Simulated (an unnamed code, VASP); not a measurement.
## Al14N13 (Al_N) in two plane-wave programs

Aim: how closely do two programs agree when they are given the same cell, functional and k mesh? Of the first pair: The structure shown is the start of the unnamed-code relaxation below; VASP solves that cell, so the two are compared at the walk's first step.

Program: the unnamed code. Level of theory: plane waves, with VASP 6.6.1 beside it; r2SCAN. Results are calculated unless marked as measured.

## (1) Starting point

The cell holds 54 atoms: 28 Al and 26 N. Cell: a = 9.269 Å, b = 9.269 Å, c = 9.269 Å, α = 60.0°, β = 60.0°, γ = 60.0°. It derives from AlN (AlN (F-43m)). Nearest the centre at fractional (0.417, 0.417, 0.417): Al15 at 0.05 Å, Al16 at 1.84 Å, Al18 at 1.88 Å, Al14 at 1.88 Å, Al24 at 1.92 Å, N44 at 3.04 Å, N41 at 3.05 Å, N43 at 3.06 Å.

Structure file:

```
Al N
1.0
     0.00000    6.55419    6.55419
     6.55419    0.00000    6.55419
     6.55419    6.55419    0.00000
Al N
28 26
Direct
  0.99490 0.00492 0.99810
  0.00280 0.00363 0.33300
  0.00106 0.99367 0.66805
  0.99799 0.33979 0.99665
  0.99372 0.33366 0.33560
  0.00525 0.32856 0.66839
  0.00389 0.66242 0.99665
  0.00336 0.67070 0.33090
  0.99888 0.66824 0.67166
  0.33807 0.00271 0.99567
  0.33909 0.99746 0.32913
  0.33151 0.99650 0.67310
  0.33727 0.33695 0.99545
  0.33121 0.33014 0.33982
  0.41248 0.41435 0.42258
  0.33596 0.33626 0.66019
  0.33742 0.66259 0.00352
  0.32810 0.66462 0.33707
  0.33350 0.67248 0.66547
  0.66219 0.99853 0.00600
  0.66208 0.00486 0.33060
  0.67159 0.99421 0.66704
  0.66220 0.33082 0.00154
  0.67052 0.33145 0.32800
  0.67150 0.33595 0.66262
  0.66126 0.66698 0.00536
  0.66339 0.67123 0.32910
  0.66648 0.67155 0.66091
  0.08535 0.08139 0.08831
  0.07861 0.08176 0.41721
  0.08252 0.08427 0.75526
  0.08655 0.41021 0.08564
  0.07992 0.42024 0.42070
  0.07753 0.41618 0.75164
  0.08943 0.74750 0.07950
  0.08932 0.74996 0.41217
  0.08538 0.75090 0.75346
  0.41472 0.07925 0.08321
  0.41513 0.08902 0.41186
  0.42123 0.08164 0.75246
  0.41979 0.41366 0.08771
  0.41167 0.41878 0.74794
  0.41878 0.74793 0.08828
  0.41738 0.74581 0.41428
  0.42131 0.74624 0.75289
  0.75309 0.08621 0.08372
  0.75335 0.08651 0.41061
  0.75266 0.07736 0.74942
  0.75432 0.41984 0.07878
  0.75366 0.41326 0.41246
  0.74938 0.42141 0.74428
  0.74779 0.74930 0.07986
  0.74907 0.74924 0.42277
  0.75477 0.75267 0.74686
```

## (2) the unnamed code: relaxation, r2SCAN

The unnamed code runs on its PAW soft_1 files.

The two programs are compared at the cell with which this relaxation starts, whose forces are those of its first step.

File input.yaml:

```yaml
crystal:
  lattice:
    - [0.0, 2.18472995, 2.18472995]
    - [2.18472995, 0.0, 2.18472995]
    - [2.18472995, 2.18472995, 0.0]
  atoms:
    - { symbol: Al, position: [0.0, 0.0, 0.0] }
    - { symbol: "N", position: [0.25, 0.25, 0.25] }
  supercell: [3, 3, 3]
  defects: [{ substitution: { at: 27, symbol: Al } }]
basis:
  ecutwfc: 500
  xc_grid: 2
hamiltonian:
  xc: r2scan
  pseudopotentials: { kind: paw, paw: { folder: soft_1 } }
kpoints:
  mp_grid: { grid: [1, 1, 1], shift: [0.25, 0.25, 0.25] }
magnetization:
  spin_polarized: true
  initial_magnetization: 2
  spin_locking: { lock_magnetization: hard }
scf:
  occupations: { method: fixed }
  max_iter: 80
output:
  forces: true
  charged_corrections: { epsilon: 4.64, static_epsilon: 8.51 }
relax:
  f_tol: 0.02
  max_steps: 80
  random_displacement: { amplitude: 0.05, seed: 9927 }
checkpoint:
  write: "../q0_M2.relax.run"
  compress: false
  write_wavefunctions: true
  write_every: 100000
```

Command:

```console
> dft run input.yaml --threads 4 --pin off --max-ram 7536MiB --backend cpu --events-out ev --progress --plain --runs-dir out
```

Numbers of over 12 decimals in the logs are rounded to 6 here.

What it wrote:

```text
Warning: This run holds its total moment fixed (magnetization.spin_locking.lock_magnetization: hard) and mixes its density by anderson or broyden (scf.mixing.algorithm, typed or taken by auto). Slabs with a fixed moment have converged under broyden above another state at the same moment, at the default mixing steps and at smaller ones, and under scf.lower_state_search: standard, light or off a state that such a mixer [...]
Engine: dft, x86_64-unknown-linux-gnu
Pseudopotentials: kind: paw
Pseudopotential: Al, paw, valence charge 3, recommended cutoff 500 eV (meta_gga), soft_1/Al.paw
Pseudopotential: N, paw, valence charge 5, recommended cutoff 500 eV (meta_gga), soft_1/N.paw
Functional definition: r2SCAN
  parameter k0 = 0.174
  parameter k1 = 0.065
  parameter a1 = 4.9479
  exchange = r2scan_x(k0 = k0, k1 = k1, a1 = a1)
  correlation = r2scan_c
Crystal: 54 atoms, lattice volume = 563.102 Å³
Basis set: ecut = 500 eV, 14331 PW (Γ), exchange–correlation on 144×144×144 points (8 copies of the dense FFT grid, shifted against one another)
Bands: 162, of which v1, the nominal top of the filled ones, is band 107 counted from 1 (106 counted from 0)
Symmetry: 1 space group operations
k-points: 1
Non-local potential: Al, projectors of the file, l = 0: 2, l = 1: 2, l = 2: 1
Non-local potential: N, projectors of the file, l = 0: 2, l = 1: 2, l = 2: 1
PAW form: soft (Blöchl's): semilocal exchange-correlation on the pseudo side does not see the compensation charge
PAW frozen core: Al, regenerated for the run's functional (the file was generated under x = pbe(κ = 0.804, μ = 0.219515), c = pbe(β = 0.066725))
PAW frozen core: N, regenerated for the run's functional (the file was generated under x = pbe(κ = 0.804, μ = 0.219515), c = pbe(β = 0.066725))
PAW one-centre angular grid: Al, 302 points (default); XC on 160 Gauss nodes
PAW one-centre angular grid: N, 302 points (default); XC on 160 Gauss nodes
Initial density: superposition of atomic densities (chi_scale 0.1, normalization cell, long waves kept (reshape's long-wave potential 0.30 eV rms))
Starting moments: Σ|m| = 2 μB on 54 of 54 sites
Initial wavefunctions: pseudopotential atomic-orbital guess
Functional: x = r2scan, c = r2scan; τ floored in thin density (d = 2e-4 eV/Å³)
SCF iter   1: F=—  HF=-25225.055626 eV  |F-HF|=—  |Δ(HF+E_count)|=         —  Δρ=6.59e-2 (↑6.59e-2 ↓6.49e-2)  dr2=1.21e2  dr2_τ=3.44e0  dr2_m=2.42e-1  M=2.000 μB ∫|m|=2.018 μB  β_m=1.20  ethr=3.10e-3  ⟨swp⟩=5.0  Hψ=1078  notcnv=0  defer=102
preconditioner: auto → Resta (q_TF=auto, 2.322 Å⁻¹)  ε∞=3.4  [insulator: Δε(μ)=0.152 eV  Ē_g=14.786 eV  n_scr=112 (ndim 8)  ℏωp=22.9 eV  f_vac=0.000  ε∞_Penn≈3.4]
spin=Collinear: Resta preconditioning applied to the charge; magnetization (m = ρ↑ − ρ↓) channel mixes plain (no charge-response kernel on spin).
SCF iter   2: F=—  HF=-25202.334448 eV  |F-HF|=—  |Δ(HF+E_count)|=    2.27e1  Δρ=3.48e-2 (↑3.48e-2 ↓3.47e-2)  dr2=3.55e1  dr2_τ=2.54e-1  dr2_m=6.36e-3  M=2.000 μB ∫|m|=2.226 μB  β_m=1.20  ethr=3.10e-3  ⟨swp⟩=3.0  Hψ=566  notcnv=0  defer=106  κ⁻¹=1.0e0(r=1)
SCF iter   3: F=—  HF=-25197.959831 eV  |F-HF|=—  |Δ(HF+E_count)|=    4.37e0  Δρ=1.75e-2 (↑1.74e-2 ↓1.75e-2)  dr2=4.89e0  dr2_τ=4.42e-2  dr2_m=2.90e-3  M=2.000 μB ∫|m|=2.293 μB  β_m=1.20  ethr=3.10e-3  ⟨swp⟩=3.0  Hψ=449  notcnv=0  defer=106  κ⁻¹=6.5e-2(r=2)
SCF iter   4: F=—  HF=-25198.344978 eV  |F-HF|=—  |Δ(HF+E_count)|=   3.85e-1  Δρ=1.13e-2 (↑1.12e-2 ↓1.13e-2)  dr2=1.56e0  dr2_τ=2.09e-2  dr2_m=8.70e-4  M=2.000 μB ∫|m|=2.255 μB  β_m=1.20  ethr=2.29e-3  ⟨swp⟩=2.0  Hψ=347  notcnv=0  defer=106  κ⁻¹=8.9e-3(r=3)
SCF iter   5: F=—  HF=-25198.482314 eV  |F-HF|=—  |Δ(HF+E_count)|=   1.37e-1  Δρ=2.06e-3 (↑2.03e-3 ↓2.06e-3)  dr2=8.45e-2  dr2_τ=1.01e-3  dr2_m=6.68e-4  M=2.000 μB ∫|m|=2.204 μB  β_m=1.20  ethr=7.28e-4  ⟨swp⟩=2.5  Hψ=392  notcnv=0  defer=106  κ⁻¹=2.5e-4(r=4)
SCF iter   6: F=—  HF=-25198.486712 eV  |F-HF|=—  |Δ(HF+E_count)|=   4.40e-3  Δρ=8.94e-4 (↑8.87e-4 ↓8.94e-4)  dr2=1.55e-2  dr2_τ=1.49e-4  dr2_m=4.70e-4  M=2.000 μB ∫|m|=2.216 μB  β_m=1.20  ethr=3.95e-5  ⟨swp⟩=2.5  Hψ=508  notcnv=0  defer=106  κ⁻¹=1.7e-4(r=5)
SCF iter   7: F=—  HF=-25198.490654 eV  |F-HF|=—  |Δ(HF+E_count)|=   3.94e-3  Δρ=3.98e-4 (↑3.74e-4 ↓3.98e-4)  dr2=2.08e-3  dr2_τ=2.26e-5  dr2_m=2.09e-5  M=2.000 μB ∫|m|=2.214 μB  β_m=1.20  ethr=7.26e-6  ⟨swp⟩=2.5  Hψ=392  notcnv=0  defer=106  κ⁻¹=1.2e-5(r=6)
[...]
atom  36  N     -0.00328007    -0.00393155    -0.00232447
  atom  37  Al     0.00376245    -0.00215814    -0.00189780
  atom  38  N     -0.00217259     0.00031593    -0.00005164
  atom  39  Al     0.00278719     0.00209595     0.00121680
  atom  40  N     -0.00656011    -0.00481564    -0.00222109
  atom  41  Al     0.00058930     0.00141834     0.00219399
  atom  42  N     -0.00188281    -0.00130245    -0.00048334
  atom  43  Al     0.00117436     0.00205989    -0.00176405
  atom  44  N     -0.01017169    -0.00388233     0.00133938
  atom  45  Al     0.01275810     0.00373660     0.00079132
  atom  46  N     -0.00349567     0.00528941     0.00474908
  atom  47  Al     0.00081042     0.00206350     0.00038593
  atom  48  N     -0.00200365    -0.00359928    -0.00425084
  atom  49  Al     0.00512234     0.00449144    -0.00485802
  atom  50  N     -0.00069821    -0.00152019    -0.00158074
  atom  51  Al    -0.00156709    -0.00067867    -0.00246990
  atom  52  N      0.00238771    -0.00022909    -0.00189601
  atom  53  Al    -0.00260209    -0.00129837     0.00390818
  atom  54  N     -0.00314703    -0.00186811     0.00398521
  max |Σ_I F_I| component: 1.83e-2 eV/Å
--- Band table (eV) ---
  k-point 0 ↑: bands = [... 103 lower, 6.7083, 6.7087, 9.5033, 9.5071, 9.7093, 11.4033, 11.6728, 11.6742, ... 51 higher]
  k-point 0 ↓: bands = [... 103 lower, 6.7203, 6.8099, 9.9620, 11.0087, 11.0135, 11.4202, 11.7346, 11.7363, ... 51 higher]
--- Relaxed structure (7 steps of the walk, 6 accepted, 0 SCFs on fresh bases) ---
  F+E_penalty+E_count = -25208.13138029 eV   max|allowed force component| = 1.478e-2 eV/Å
  atoms:
    - { symbol: Al, position: [-3.755423550386866e-5, -0.000609231, -0.000687321] }
    - { symbol: N, position: [0.083686, 0.083230, 0.083168] }
    - { symbol: Al, position: [0.00017497, -0.000497695, 0.332502] }
    - { symbol: N, position: [0.083682, 0.083063, 0.415196] }
    - { symbol: Al, position: [0.000636947, -3.907443722479017e-5, 0.666601] }
    - { symbol: N, position: [0.084296, 0.083638, 0.749618] }
    - { symbol: Al, position: [0.000138968, 0.332553, -0.000471012] }
    - { symbol: N, position: [0.083675, 0.415294, 0.082981] }
    - { symbol: Al, position: [-0.000380435, 0.332556, 0.332465] }
    - { symbol: N, position: [0.072259, 0.416402, 0.416324] }
    - { symbol: Al, position: [0.00157635, 0.333129, 0.664874] }
    - { symbol: N, position: [0.077863, 0.417384, 0.755894] }
    - { symbol: Al, position: [0.000620246, 0.666702, -0.000140428] }
    - { symbol: N, position: [0.084311, 0.749701, 0.083542] }
    - { symbol: Al, position: [0.00152201, 0.664913, 0.333036] }
    - { symbol: N, position: [0.077848, 0.755869, 0.417333] }
    - { symbol: Al, position: [0.000972758, 0.667037, 0.666995] }
    - { symbol: N, position: [0.084910, 0.750115, 0.750029] }
    - { symbol: Al, position: [0.333068, -0.000446974, -0.00037016] }
    - { symbol: N, position: [0.415826, 0.083155, 0.083051] }
    - { symbol: Al, position: [0.333155, -0.00104502, 0.332515] }
    - { symbol: N, position: [0.417154, 0.071224, 0.416501] }
    - { symbol: Al, position: [0.333821, 0.000878544, 0.664944] }
    - { symbol: N, position: [0.417976, 0.077353, 0.755943] }
    - { symbol: Al, position: [0.333143, 0.332597, -0.000958605] }
    - { symbol: N, position: [0.417134, 0.416622, 0.071269] }
    - { symbol: Al, position: [0.316622, 0.315395, 0.315334] }
    - { symbol: Al, position: [0.412496, 0.412010, 0.412519] }
    - { symbol: Al, position: [0.322468, 0.322054, 0.709159] }
    - { symbol: N, position: [0.418992, 0.418240, 0.758039] }
    - { symbol: Al, position: [0.333833, 0.665042, 0.00072942] }
    - { symbol: N, position: [0.418012, 0.755875, 0.077370] }
    - { symbol: Al, position: [0.322473, 0.708749, 0.322046] }
    - { symbol: N, position: [0.418937, 0.757909, 0.418104] }
    - { symbol: Al, position: [0.334857, 0.667288, 0.667176] }
    - { symbol: N, position: [0.418044, 0.750943, 0.750826] }
    - { symbol: Al, position: [0.667249, 3.6863090506655816e-5, -8.053598653190441e-5] }
    - { symbol: N, position: [0.750239, 0.083730, 0.083614] }
    - { symbol: Al, position: [0.665592, 0.000756461, 0.333123] }
    - { symbol: N, position: [0.756467, 0.077188, 0.417478] }
    - { symbol: Al, position: [0.667632, 0.000324695, 0.667092] }
    - { symbol: N, position: [0.750798, 0.084205, 0.750104] }
    - { symbol: Al, position: [0.665593, 0.333252, 0.00069663] }
    - { symbol: N, position: [0.756416, 0.417539, 0.077233] }
    - { symbol: Al, position: [0.709502, 0.321680, 0.321661] }
    - { symbol: N, position: [0.758399, 0.418155, 0.418042] }
    - { symbol: Al, position: [0.667995, 0.334119, 0.667172] }
    - { symbol: N, position: [0.751656, 0.417350, 0.750741] }
    - { symbol: Al, position: [0.667680, 0.667167, 0.000203054] }
    - { symbol: N, position: [0.750806, 0.750214, 0.084085] }
    - { symbol: Al, position: [0.667972, 0.667278, 0.333997] }
    - { symbol: N, position: [0.751610, 0.750796, 0.417235] }
    - { symbol: Al, position: [0.667695, 0.667009, 0.666946] }
    - { symbol: N, position: [0.751318, 0.750706, 0.750662] }
```

It took 5.6 min on 4 threads of AMD EPYC 7571, shared host; peak memory 1.8 GiB.

In the SCF lines HF is the Harris–Foulkes energy and dr2 the Hartree energy of the density residual, in eV; the loop may stop once dr2 is under the threshold and the program's other checks hold. Hψ counts applications of the Hamiltonian.

## (3) VASP: single point, r2SCAN, start cell, pair 1

The same cell, functional and mesh now go to VASP, with its own data sets.

Lines of VASP's logs that name or quote its potential files are left out.

File INCAR:

```
SYSTEM = Al14N13
PREC = Accurate
ENCUT = 580
EDIFF = 1E-06
NELM = 200
ISMEAR = 0
SIGMA = 0.01
LREAL = Auto
ALGO = Normal
METAGGA = R2SCAN
LASPH = .TRUE.
NBANDS = 144
ISPIN = 2
MAGMOM = 0 0 0 0 0 -0 0 -0 -0 0 0 -0 0 -0 0.24 0.04 -0 0.04 -0 0 -0 -0 -0 0.04 -0 -0 -0 0 -0 -0 0 -0 0.01 0.07 0 0.07 0 -0 0.01 0.07 0.01 0.01 0.07 0.01 -0 0 0.07 0 0.07 0.02 -0 0 -0 -0
LORBIT = 11
LWAVE = .FALSE.
LCHARG = .FALSE.
ISIF = 2
ISYM = 0
NUPDOWN = 2
GGA_COMPAT = .FALSE.
LMIXTAU = .TRUE.
NCORE = 2
```

File POSCAR:

```
Al14N13
1.0
    0.0000000000      6.5541898631      6.5541898631
    6.5541898631      0.0000000000      6.5541898631
    6.5541898631      6.5541898631      0.0000000000
Al N
28 26
Direct
    0.9948976150      0.0049225001      0.9981004517
    0.0028011090      0.0036250094      0.3329981349
    0.0010648913      0.9936697745      0.6680486210
    0.9979863263      0.3397921096      0.9966488612
    0.9937240909      0.3336602304      0.3355979222
    0.0052511448      0.3285599052      0.6683929046
    0.0038869793      0.6624176429      0.9966476406
    0.0033617427      0.6707044794      0.3309013845
    0.9988786562      0.6682353718      0.6716573050
    0.3380668010      0.0027095645      0.9956658259
    0.3390861489      0.9974607083      0.3291293119
    0.3315084771      0.9965044498      0.6731014194
    0.3372663207      0.3369468304      0.9954529087
    0.3312085163      0.3301363777      0.3398217852
    0.4124819477      0.4143549480      0.4225831198
    0.3359576158      0.3362630693      0.6601947900
    0.3374179031      0.6625934083      0.0035243105
    0.3280961560      0.6646169231      0.3370696526
    0.3335029265      0.6724825786      0.6654669137
    0.6621924434      0.9985317789      0.0060016571
    0.6620774788      0.0048635301      0.3306034072
    0.6715946733      0.9942093530      0.6670352998
    0.6621993855      0.3308232665      0.0015395495
    0.6705239842      0.3314526349      0.3279960674
    0.6715045020      0.3359467831      0.6626242283
    0.6612566298      0.6669830431      0.0053624476
    0.6633884722      0.6712263593      0.3290981868
    0.6664787092      0.6715475279      0.6609050227
    0.0853474665      0.0813938124      0.0883147288
    0.0786101732      0.0817589986      0.4172096105
    0.0825171396      0.0842734207      0.7552596283
    0.0865529550      0.4102130936      0.0856407141
    0.0799236841      0.4202360715      0.4206988289
    0.0775317027      0.4161788958      0.7516411033
    0.0894327159      0.7474952820      0.0795036474
    0.0893214893      0.7499587444      0.4121674923
    0.0853813380      0.7509043227      0.7534648222
    0.4147212786      0.0792538835      0.0832134881
    0.4151333814      0.0890222914      0.4118641749
    0.4212332962      0.0816396856      0.7524588245
    0.4197933013      0.4136622613      0.0877100011
    0.4116669728      0.4187755554      0.7479401120
    0.4187782254      0.7479327121      0.0882842902
    0.4173842316      0.7458081933      0.4142761435
    0.4213054638      0.7462351720      0.7528889311
    0.7530880403      0.0862057725      0.0837180508
    0.7533494762      0.0865053518      0.4106084133
    0.7526594595      0.0773608959      0.7494241245
    0.7543248828      0.4198406756      0.0787774707
    0.7536593543      0.4132636614      0.4124646305
    0.7493836924      0.4214110451      0.7442762724
    0.7477904367      0.7493001580      0.0798589163
    0.7490712205      0.7492446973      0.4227692603
    0.7547659746      0.7526734201      0.7468563777
```

File KPOINTS:

```
Points of the shifted mesh
1
Reciprocal
 0.2500000000  0.2500000000  0.2500000000 1
```

The projector-augmented-wave data sets are Al and N (PBE family, release 64).

Command:

```console
> mpirun -np 8 vasp_std
```

What it wrote:

```text
[banner, memory and clock lines left out]
running    8 mpi-ranks, on    1 nodes
[...]
|                                                                             |
|               ----> ADVICE to this user running VASP <----                  |
|                                                                             |
|     You enforced a specific xc type in the INCAR file but a different       |
|     [... a line on the potential file left out ...]
|     I HOPE YOU KNOW WHAT YOU ARE DOING!                                     |
|                                                                             |

 LDA part: xc-table for (None), standard interpolation
 POSCAR, INCAR and KPOINTS ok, starting setup
[...]
entering main loop
       N       E                     dE             d eps       ncg     rms          rms(c)
DAV:   1     0.856538432407E+03    0.85654E+03   -0.10914E+05   576   0.151E+03
DAV:   2    -0.492403608674E+03   -0.13489E+04   -0.12846E+04   696   0.296E+02
DAV:   3    -0.602353533263E+03   -0.10995E+03   -0.10881E+03   672   0.929E+01
DAV:   4    -0.604150481038E+03   -0.17969E+01   -0.17905E+01   672   0.124E+01
[...]
DAV:  21    -0.490399667910E+03    0.24287E-05   -0.23747E-06   384   0.481E-03    0.366E-03
DAV:  22    -0.490399669025E+03   -0.11157E-05   -0.97080E-07   368   0.460E-03    0.167E-03
DAV:  23    -0.490399668651E+03    0.37401E-06   -0.10961E-07   336   0.131E-03
   1 F= -.49039967E+03 E0= -.49039967E+03  d E =-.400853E-13  mag=     2.0000
```

OUTCAR, selected parts (step 3):

```text
  FREE ENERGIE OF THE ION-ELECTRON SYSTEM (eV)
  ---------------------------------------------------
  free  energy   TOTEN  =      -490.3996686515 eV

  energy  without entropy=     -490.3996686515  energy(sigma->0) =     -490.39966865

 magnetization (x)
# of ion       s       p       d       tot
------------------------------------------
    1       -0.000  -0.000   0.000  -0.000
    2       -0.001   0.005   0.000   0.004
    3        0.000  -0.000   0.000  -0.000
    4       -0.001   0.004   0.000   0.003
    5        0.001   0.003   0.000   0.003
    6       -0.000  -0.001   0.000  -0.001
    7        0.000  -0.000   0.000   0.000
    8       -0.000  -0.001   0.000  -0.001
    9       -0.001  -0.001   0.000  -0.002
   10       -0.001   0.004   0.000   0.003
   11       -0.000   0.001   0.000   0.001
   12       -0.000  -0.001   0.000  -0.001
   13        0.001   0.003   0.000   0.004
[...]
--------------------------------------------------
tot          0.117   1.136   0.000   1.253
```

The run ends at a pressure of 10.97 GPa, with forces up to 15 eV/Å.

## (4) Differences

Known differences besides the potentials themselves: VASP starts from the moments at which the unnamed code ended; VASP keeps PBE cores, the unnamed code makes them for the functional; fixed occupations in the unnamed code, narrow Gaussian smearing in VASP; the cutoff is 500 eV in the unnamed code and 580 eV in VASP (PREC = Accurate, projectors in real space). Total energies have different zeros and are not compared.

Forces on 7 of the 54 atoms, those with the largest forces and the largest differences (eV/Å; atoms numbered as in POSCAR):

```csv
atom,"unnamed code x, y, z","VASP x, y, z"
Al14,"-6.774, -7.627, -6.850","-6.792, -7.665, -6.883"
Al15,"-2.946, -0.701, 3.393","-2.918, -0.669, 3.394"
Al16,"9.083, 8.916, -8.794","9.072, 8.905, -8.824"
Al18,"6.222, -5.636, 7.376","6.234, -5.652, 7.423"
Al24,"-4.938, 5.334, 5.813","-4.950, 5.356, 5.849"
N39,"-0.941, 1.016, -1.836","-0.954, 1.028, -1.850"
N53,"-0.889, -1.661, 1.067","-0.900, -1.674, 1.079"
```

The forces differ by 11 meV/Å r.m.s., which is 0.5 % of the r.m.s. force of 2.099 eV/Å (both taken over all components). Moments aren't recorded for both runs of this pair, so they may hold unlike magnetic states.

## (5) the unnamed code: relaxation, r2SCAN

This run makes the geometry at which the two programs are then compared.

The structure compared here is the end of the unnamed-code relaxation.

This is the run of step 2 again, met here at its other cell.

(Continued in part 2 of 2.)

[Lines on the potential files, build, host, timing and source positions are cut from VASP's logs without a mark.]

[Logs are printed without paths, hosts, clocks, repeated set-up lines and the standing remarks that a program may print on its own settings, such as how far it seeks lower states.]

[Hosts, paths, dates, database ids (printed as entryN), source tags and the programs' standing remarks are cut or masked in the printed files.]

[VASP runs that did not converge can be left out without a line of their own.]
